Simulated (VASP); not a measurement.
Level of theory: LDA (Ceperley-Alder, Perdew-Zunger), VASP's LDA PAW potentials (set 64) (plane waves; VASP).

A VASP calculation is set up with these files.

**KPOINTS**
```
Automatic mesh
0
gamma
 15 15 15
0 0 0
```

**INCAR**
```
SYSTEM = Pd
PREC = Accurate
ENCUT = 400
EDIFF = 1E-6
NELM = 100
ALGO = Normal
LREAL = .FALSE.
LASPH = .TRUE.
ISMEAR = 1
SIGMA = 0.1
LMAXMIX = 4
LWAVE = .FALSE.
LCHARG = .FALSE.
IBRION = 2
ISIF = 3
NSW = 60
EDIFFG = -0.01
```

### POSCAR
```
Pd
1
   -1.5268428067     1.5268428067     1.5268428067
    1.5268428067    -1.5268428067     1.5268428067
    1.5268428067     1.5268428067    -1.5268428067
Pd
1
Direct
  0.0000000000   0.0000000000   0.0000000000
```

POTCAR, in this order: Pd (LDA.64 set). Program: vasp_std.

Estimate the energy per atom (σ→0) and band gap (on the k-mesh).

- energy per atom (σ→0) = -6.441 eV/atom
- band gap (on the k-mesh) = none (metal, semimetal or under 0.01 eV)

File OSZICAR:
```
...
   2 F= -.64414377E+01 E0= -.64414146E+01  d E =0.607840E-04
       N       E                     dE             d eps       ncg     rms          rms(c)
DAV:   1    -0.644249652044E+01   -0.10588E-02   -0.20118E-02  2178   0.162E+00    0.214E-01
DAV:   2    -0.644152681941E+01    0.96970E-03   -0.47535E-03  2175   0.641E-01    0.556E-02
DAV:   3    -0.644151885138E+01    0.79680E-05   -0.32319E-05  2479   0.440E-02    0.330E-02
DAV:   4    -0.644151886504E+01   -0.13662E-07   -0.10868E-05  2309   0.248E-02    0.185E-03
DAV:   5    -0.644151890618E+01   -0.41140E-07   -0.60873E-08  1194   0.252E-03
   3 F= -.64415189E+01 E0= -.64414971E+01  d E =-.203883E-04
```

The structure comes from a computed database's Pd entry (Im-3m); this bcc cell is hypothetical, since real palladium is fcc. This run relaxes it. Symmetry was kept, so distortions that lower it aren't found. The start is the result of an earlier pass.
